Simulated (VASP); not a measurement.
Computed with PBE GGA, VASP's PBE PAW potentials (set 64) (plane waves; VASP).

A VASP calculation is set up with these files.

File KPOINTS:
```
Automatic mesh
0
Gamma
3 3 3
0 0 0
```

INCAR:
```
LREAL=F
EDIFFG=-0.02   # ionic stop
PREC=Accurate
NSW=60
LCHARG=F
IBRION=2   # conjugate gradients
NELM=100
ALGO=Normal
ISMEAR=0   # Gaussian
EDIFF=1E-6
SYSTEM=CsSnI3
ENCUT=400   # plane-wave cut-off (eV)
SIGMA=0.05   # width (eV)
LWAVE=F
LMAXMIX=4
LASPH=T
GGA=PE
ISIF=3   # ions, shape and volume
```

### POSCAR
```
CsSnI3
1.0
  6.3014342792   0.0000000000   0.0000000000
  0.0000000000   6.3014342792   0.0000000000
  0.0000000000   0.0000000000   6.3014342792
Cs Sn I
1 1 3
Direct
  0.0000000000   0.0000000000   0.0000000000
  0.5000000000   0.5000000000   0.5000000000
  0.5000000000   0.0000000000   0.5000000000
  0.0000000000   0.5000000000   0.5000000000
  0.5000000000   0.5000000000   0.0000000000
```

POTCAR, in this order: Cs_sv Sn_d I (PBE.64 set). Program: vasp_std.

What VASP printed:

**OSZICAR**
```
       N       E                     dE             d eps       ncg     rms          rms(c)
DAV:   1     0.322231668136E+03    0.32223E+03   -0.16029E+04   216   0.126E+03
DAV:   2     0.254386698349E+02   -0.29679E+03   -0.29127E+03   250   0.276E+02
DAV:   3    -0.131089493930E+02   -0.38548E+02   -0.38412E+02   244   0.113E+02
DAV:   4    -0.144468369357E+02   -0.13379E+01   -0.13368E+01   272   0.242E+01
DAV:   5    -0.144864035231E+02   -0.39567E-01   -0.39565E-01   308   0.396E+00    0.407E+00
DAV:   6    -0.142252050378E+02    0.26120E+00   -0.49417E-01   256   0.374E+00    0.271E+00
DAV:   7    -0.142033382665E+02    0.21867E-01   -0.29894E-01   256   0.233E+00    0.102E+00
DAV:   8    -0.142072605497E+02   -0.39223E-02   -0.40685E-02   228   0.148E+00    0.254E-01
DAV:   9    -0.142074707566E+02   -0.21021E-03   -0.52810E-03   264   0.539E-01    0.906E-02
DAV:  10    -0.142075193081E+02   -0.48551E-04   -0.56744E-04   224   0.149E-01    0.468E-02
DAV:  11    -0.142075930497E+02   -0.73742E-04   -0.40924E-04   258   0.124E-01    0.389E-02
DAV:  12    -0.142075923745E+02    0.67516E-06   -0.30933E-05   248   0.299E-02    0.276E-02
DAV:  13    -0.142075911339E+02    0.12407E-05   -0.24164E-06   222   0.996E-03    0.138E-02
DAV:  14    -0.142075901399E+02    0.99400E-06   -0.26953E-06   188   0.126E-02
   1 F= -.14207590E+02 E0= -.14207590E+02  d E =-.142076E+02
       N       E                     dE             d eps       ncg     rms          rms(c)
DAV:   1    -0.143441207760E+02   -0.13653E+00   -0.26921E+00   242   0.139E+01    0.192E+00
DAV:   2    -0.142434842306E+02    0.10064E+00   -0.17377E-01   248   0.365E+00    0.813E-01
DAV:   3    -0.142182063070E+02    0.25278E-01   -0.76582E-02   262   0.212E+00    0.329E-01
DAV:   4    -0.142175182623E+02    0.68804E-03   -0.16710E-03   216   0.261E-01    0.256E-01
DAV:   5    -0.142171530620E+02    0.36520E-03   -0.93463E-04   274   0.227E-01    0.596E-02
DAV:   6    -0.142171487549E+02    0.43071E-05   -0.11569E-04   234   0.103E-01    0.108E-02
DAV:   7    -0.142171505464E+02   -0.17915E-05   -0.10163E-05   218   0.174E-02    0.589E-03
DAV:   8    -0.142171501526E+02    0.39379E-06   -0.68633E-07   138   0.509E-03
   2 F= -.14217150E+02 E0= -.14217150E+02  d E =-.956001E-02
       N       E                     dE             d eps       ncg     rms          rms(c)
DAV:   1    -0.142412204724E+02   -0.24070E-01   -0.49193E-01   242   0.605E+00    0.814E-01
DAV:   2    -0.142230157851E+02    0.18205E-01   -0.31197E-02   250   0.155E+00    0.348E-01
DAV:   3    -0.142184047075E+02    0.46111E-02   -0.13942E-02   264   0.913E-01    0.138E-01
DAV:   4    -0.142182883700E+02    0.11634E-03   -0.30488E-04   216   0.113E-01    0.111E-01
DAV:   5    -0.142182305173E+02    0.57853E-04   -0.16706E-04   274   0.962E-02    0.258E-02
DAV:   6    -0.142182306488E+02   -0.13157E-06   -0.22898E-05   234   0.457E-02    0.442E-03
DAV:   7    -0.142182309424E+02   -0.29352E-06   -0.16735E-06   134   0.749E-03
   3 F= -.14218231E+02 E0= -.14218231E+02  d E =-.106408E-01
```

### OUTCAR
```
------------------------ aborting loop because EDIFF is reached ----------------------------------------
  FORCE on cell =-STRESS in cart. coord.  units (eV):
  Direction    XX          YY          ZZ          XY          YZ          ZX
  --------------------------------------------------------------------------------------
  Total       -0.0170888     -0.0170888     -0.0170888     -0.0000000     -0.0000000      0.0000000
  in kB       -0.1126673     -0.1126673     -0.1126673     -0.0000000     -0.0000000      0.0000000
  external PRESSURE =      -0.1126673 kB  Pullay stress =       0.0000000 kB
  volume of cell :      243.01
      direct lattice vectors                 reciprocal lattice vectors
     6.240336332  0.000000000  0.000000000     0.160247773 -0.000000000 -0.000000000
     0.000000000  6.240336332 -0.000000000     0.000000000  0.160247773 -0.000000000
     0.000000000  0.000000000  6.240336332     0.000000000  0.000000000  0.160247773
 POSITION                                       TOTAL-FORCE (eV/Angst)
 -----------------------------------------------------------------------------------
      0.00000      0.00000      0.00000         0.000000     -0.000000      0.000000
      3.12017      3.12017      3.12017         0.000000      0.000000      0.000000
      3.12017      0.00000      3.12017         0.000000     -0.000000      0.000000
      0.00000      3.12017      3.12017        -0.000000     -0.000000      0.000000
      3.12017      3.12017     -0.00000         0.000000     -0.000000      0.000000
 -----------------------------------------------------------------------------------
    total drift:                                0.000000     -0.000000     -0.000000
  FREE ENERGIE OF THE ION-ELECTRON SYSTEM (eV)
  ---------------------------------------------------
  free  energy   TOTEN  =       -14.2182309424 eV

  energy  without entropy=      -14.2182309424  energy(sigma->0) =      -14.21823094

 reached required accuracy - stopping structural energy minimisation
```
(Selected blocks of OUTCAR.)

CONTCAR:
```
CsSnI3
   1.00000000000000
     6.2403363315633218    0.0000000000000000    0.0000000000000000
     0.0000000000000000    6.2403363315633218   -0.0000000000000000
     0.0000000000000000    0.0000000000000000    6.2403363315633218
  Cs              Sn              I
     1     1     3
Direct
     0.0000000000000000    0.0000000000000000    0.0000000000000000
     0.5000000000000000    0.5000000000000000    0.5000000000000000
     0.5000000000000000    0.0000000000000000    0.5000000000000000
     0.0000000000000000    0.5000000000000000    0.5000000000000000
     0.5000000000000000    0.5000000000000000    0.0000000000000000
```

Energy and stress use the plane-wave basis of the starting cell.

The compound is CsSnI3 in the cubic perovskite structure, the ideal cubic form; the compound distorts at low or room temperature. This run relaxes it. Symmetry was kept, so distortions that lower it aren't found. The start is the result of an earlier pass. The 3×3×3 mesh is coarse and misses the zone corner R, where this compound has its band edges, so the relaxed lattice constant isn't shown to be converged with k-points.
